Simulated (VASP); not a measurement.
Calculation: PBEsol GGA, VASP's PBE PAW potentials (set 64) (plane waves; VASP 6.6.1).

VASP ran on this input.

**KPOINTS**
```
k-points along high-symmetry lines
8
Line-mode
Reciprocal
  0.000000   0.000000   0.000000 ! GAMMA
 -0.500000  -0.500000   0.000000 ! Y

 -0.500000  -0.500000   0.000000 ! Y
 -0.625000  -0.375000   0.000000 ! C_0

 -0.375000   0.375000   0.000000 ! SIGMA_0
  0.000000   0.000000   0.000000 ! GAMMA

  0.000000   0.000000   0.000000 ! GAMMA
  0.500000   0.500000   0.500000 ! Z

  0.500000   0.500000   0.500000 ! Z
  0.125000   0.875000   0.500000 ! A_0

 -0.125000   0.125000   0.500000 ! E_0
  0.000000   0.000000   0.500000 ! T

  0.000000   0.000000   0.500000 ! T
 -0.500000  -0.500000   0.000000 ! Y

  0.000000   0.000000   0.000000 ! GAMMA
 -0.500000   0.000000   0.000000 ! S

 -0.500000   0.000000   0.000000 ! S
  0.000000   0.500000   0.500000 ! R

  0.000000   0.500000   0.500000 ! R
  0.500000   0.500000   0.500000 ! Z

  0.500000   0.500000   0.500000 ! Z
  0.000000   0.000000   0.500000 ! T
```

INCAR:
```
# general
SYSTEM  = Ga4PSb3
PREC    = Accurate
ENCUT   = 400
LREAL   = .FALSE.   # projection in real space or not
LASPH   = .TRUE.
ICHARG  = 11   # fixed density

# electronic loop
EDIFF   = 1E-7
NELM    = 100   # most electronic steps
ALGO    = Normal
LMAXMIX = 4

# smearing
ISMEAR  = 0   # Gaussian
SIGMA   = 0.05   # width (eV)

# functional
GGA     = PS

# output
LWAVE   = .FALSE.
LCHARG  = .FALSE.
LORBIT  = 11
```

### POSCAR
```
Ga4PSb3
1.0
 -0.0023953124   5.9441583672   5.9497734004
  5.9441583672  -0.0023953124   5.9497734004
  2.9708815273   2.9708815273   0.0000000000
Ga Sb P
4 3 1
Cart
  5.9417630545   5.9417630545  11.8894741081
  3.0645438063   5.8481007753   8.8418941338
  5.8481007753   3.0645438063   8.8418941338
  5.9417630550   5.9417630550   6.1128531385
  1.4854407640   1.4854407640   1.5003654618
  4.4528654426   1.4888976115   4.4595521689
  1.4888976115   4.4528654426   4.4595521689
  4.4563222908   4.4563222908   7.4423752861
```

POTCAR, in this order: Ga_d Sb P (PBE.64 set). Program: vasp_std. Read from the step before: CHGCAR.

The run wrote:

**OSZICAR**
```
       N       E                     dE             d eps       ncg     rms          rms(c)
DAV:   1     0.534528182315E+03    0.53453E+03   -0.28356E+04  7858   0.189E+03
DAV:   2     0.455814274761E+02   -0.48895E+03   -0.47875E+03  8332   0.487E+02
DAV:   3    -0.276090713797E+02   -0.73190E+02   -0.71113E+02  8759   0.149E+02
DAV:   4    -0.319751594279E+02   -0.43661E+01   -0.42923E+01  9133   0.373E+01
DAV:   5    -0.321238300000E+02   -0.14867E+00   -0.14801E+00 10467   0.637E+00
DAV:   6    -0.321292580380E+02   -0.54280E-02   -0.54247E-02 10762   0.110E+00
DAV:   7    -0.321293467196E+02   -0.88682E-04   -0.88668E-04 10653   0.143E-01
DAV:   8    -0.321293485600E+02   -0.18404E-05   -0.18406E-05 10591   0.207E-02
DAV:   9    -0.321293485943E+02   -0.34266E-07   -0.34127E-07  6971   0.249E-03
   1 F= -.32129349E+02 E0= -.32127688E+02  d E =-.332091E-02
```

### OUTCAR
```
 val. band max:        4.9402607286   @ k =  -0.0714  -0.0714   0.0000

 cond. band min:       4.9568809364   @ k =  -0.1071   0.1071   0.0000



 k-point     1 :       0.0000    0.0000    0.0000
  band No.  band energies     occupation
      1     -10.3716      2.00000
      2     -10.3558      2.00000
      3     -10.3304      2.00000
      4     -10.3039      2.00000
      5     -10.2909      2.00000
      6     -10.1850      2.00000
      7     -10.1723      2.00000
      8     -10.1516      2.00000
      9     -10.1370      2.00000
     10     -10.1359      2.00000
     11     -10.1347      2.00000
     12     -10.1011      2.00000
     13     -10.0950      2.00000
     14     -10.0902      2.00000
     15     -10.0877      2.00000
     16      -9.9565      2.00000
     17      -9.9467      2.00000
     18      -9.9248      2.00000
     19      -9.8870      2.00000
     20      -9.8810      2.00000
     21      -7.0747      2.00000
     22      -5.5765      2.00000
     23      -5.0226      2.00000
     24      -4.2626      2.00000
     25      -2.0913      2.00000
     26      -1.8088      2.00000
     27      -1.5991      2.00000
     28       1.9373      2.00000
     29       2.0488      2.00000
     30       3.3073      2.00000
     31       3.3915      2.00000
     32       3.6136      2.00000
     33       4.0148      2.00000
     34       4.4585      2.00000
     35       4.8672      1.98812
     36       4.9396      1.35886
     37       5.0134      0.10534
     38       5.5932      0.00000
     39       5.6229      0.00000
     40       5.8887      0.00000
     41       6.1122      0.00000
     42       7.7451      0.00000
     43       7.8374      0.00000

 k-point     2 :      -0.0714   -0.0714    0.0000
  band No.  band energies     occupation
      1     -10.3715      2.00000
      2     -10.3558      2.00000
      3     -10.3304      2.00000
      4     -10.3039      2.00000
      5     -10.2909      2.00000
      6     -10.1853      2.00000
...
```

The bands come out metallic: 72 electrons would fill 36 bands, yet band 37 is partly filled. The lines "val. band max" and "cond. band min" therefore give only the levels next to the Fermi level, not the edges of a gap. PBEsol underestimates gaps, so the missing gap may be the functional's doing.

The density is held fixed in this step, so its total energy and stress have no physical meaning. Unless said otherwise, spin-orbit coupling is left out, though it shifts the bands of the heavy elements here.

The structure was generated: Ga4PSb3 was put into an ordered model structure (Amm2), which need not be its known phase. It was relaxed first.
